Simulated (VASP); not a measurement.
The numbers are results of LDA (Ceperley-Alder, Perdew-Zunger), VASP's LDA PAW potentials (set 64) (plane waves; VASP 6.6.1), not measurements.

The input files of a VASP run:

File KPOINTS:
```
k-points along high-symmetry lines
8
Line-mode
Reciprocal
  0.000000   0.000000   0.000000 ! GAMMA
  0.500000  -0.500000   0.500000 ! X

  0.500000  -0.500000   0.500000 ! X
  0.335680  -0.335680   0.664320 ! F_0

 -0.335680   0.335680   0.335680 ! SIGMA_0
  0.000000   0.000000   0.000000 ! GAMMA

  0.000000   0.000000   0.000000 ! GAMMA
  0.329803   0.329803  -0.329803 ! LAMBDA_0

  0.670197  -0.329803   0.329803 ! G_0
  0.500000  -0.500000   0.500000 ! X

  0.000000   0.000000   0.000000 ! GAMMA
  0.000000   0.500000   0.000000 ! R

  0.000000   0.500000   0.000000 ! R
  0.250000   0.250000   0.250000 ! W

  0.250000   0.250000   0.250000 ! W
  0.500000   0.000000   0.000000 ! S

  0.500000   0.000000   0.000000 ! S
  0.000000   0.000000   0.000000 ! GAMMA

  0.000000   0.000000   0.000000 ! GAMMA
  0.000000   0.000000   0.500000 ! T

  0.000000   0.000000   0.500000 ! T
  0.250000   0.250000   0.250000 ! W
```

File POSCAR:
```
SiS2
1.0
 -2.7563318232   4.4805128746   2.7457449775
  2.7563318232  -4.4805128746   2.7457449775
  2.7563318232   4.4805128746  -2.7457449775
Si S
2 4
Cartesian
  0.0000000000   0.0000000000   4.1186174662
  0.0000000000   0.0000000000   1.3728724887
  1.5693338722   3.3704029219   2.7457449778
  1.1869979510   1.1101099527  -0.0000000003
  1.5693338724   5.5906228269  -0.0000000000
  1.1869979508  -1.1101099523   2.7457449775
```

INCAR:
```
ALGO=Normal
EDIFF=1E-7
ENCUT=400
ICHARG=11
ISMEAR=0
LASPH=.True.
LCHARG=.False.
LORBIT=11
LREAL=.False.
LWAVE=.False.
NELM=100
PREC=Accurate
SIGMA=0.05
SYSTEM=SiS2
```

POTCAR, in this order: Si S (LDA.64 set). Program: vasp_std. Read from the step before: CHGCAR.

Output

OSZICAR:
```
       N       E                     dE             d eps       ncg     rms          rms(c)
DAV:   1     0.134137000140E+03    0.13414E+03   -0.11538E+04  3520   0.109E+03
DAV:   2    -0.235035202761E+02   -0.15764E+03   -0.15134E+03  4900   0.200E+02
DAV:   3    -0.342330783735E+02   -0.10730E+02   -0.10630E+02  4292   0.587E+01
DAV:   4    -0.344893989902E+02   -0.25632E+00   -0.25542E+00  4600   0.102E+01
DAV:   5    -0.344962461976E+02   -0.68472E-02   -0.68444E-02  4284   0.158E+00
DAV:   6    -0.344965170921E+02   -0.27089E-03   -0.27087E-03  4892   0.292E-01
DAV:   7    -0.344965221788E+02   -0.50867E-05   -0.50865E-05  4300   0.401E-02
DAV:   8    -0.344965223946E+02   -0.21582E-06   -0.21581E-06  4368   0.742E-03
DAV:   9    -0.344965224032E+02   -0.85493E-08   -0.86277E-08  3124   0.133E-03
   1 F= -.34496522E+02 E0= -.34496522E+02  d E =-.140597E-12
```

**OUTCAR**
```
 val. band max:        2.8367376077   @ k =  -0.2877   0.2877   0.2877

 cond. band min:       5.2661652518   @ k =   0.5000  -0.5000   0.5000



 k-point     1 :       0.0000    0.0000    0.0000
  band No.  band energies     occupation
      1     -11.9880      2.00000
      2      -9.7140      2.00000
      3      -9.1874      2.00000
      4      -8.8965      2.00000
      5      -4.7845      2.00000
      6      -3.3406      2.00000
      7      -2.2343      2.00000
      8      -1.3693      2.00000
      9      -1.2163      2.00000
     10      -0.3935      2.00000
     11      -0.3508      2.00000
     12       0.7428      2.00000
     13       1.2707      2.00000
     14       1.9996      2.00000
     15       2.1402      2.00000
     16       2.2834      2.00000
     17       5.8378      0.00000
     18       6.5061      0.00000
     19       6.6874      0.00000
     20       8.5952      0.00000

 k-point     2 :       0.0714   -0.0714    0.0714
  band No.  band energies     occupation
      1     -11.9757      2.00000
      2      -9.7176      2.00000
      3      -9.1907      2.00000
      4      -8.9254      2.00000
      5      -4.7998      2.00000
      6      -3.3151      2.00000
      7      -2.2076      2.00000
      8      -1.3284      2.00000
      9      -1.2018      2.00000
     10      -0.3639      2.00000
     11      -0.3131      2.00000
     12       0.7181      2.00000
     13       1.2471      2.00000
     14       1.9945      2.00000
     15       2.1256      2.00000
     16       2.1990      2.00000
     17       5.9162      0.00000
     18       6.4732      0.00000
     19       6.7949      0.00000
     20       8.4225      0.00000

 k-point     3 :       0.1429   -0.1429    0.1429
  band No.  band energies     occupation
      1     -11.9403      2.00000
      2      -9.7278      2.00000
      3      -9.2002      2.00000
      4      -9.0062      2.00000
      5      -4.8414      2.00000
      6      -3.2434      2.00000
...
```

The density is held fixed in this step, so its total energy and stress have no physical meaning.

The structure comes from a computed database's SiS2 entry (Ibam); how it stands against other phases isn't given here. It was relaxed first, which changed the volume by -13 %.
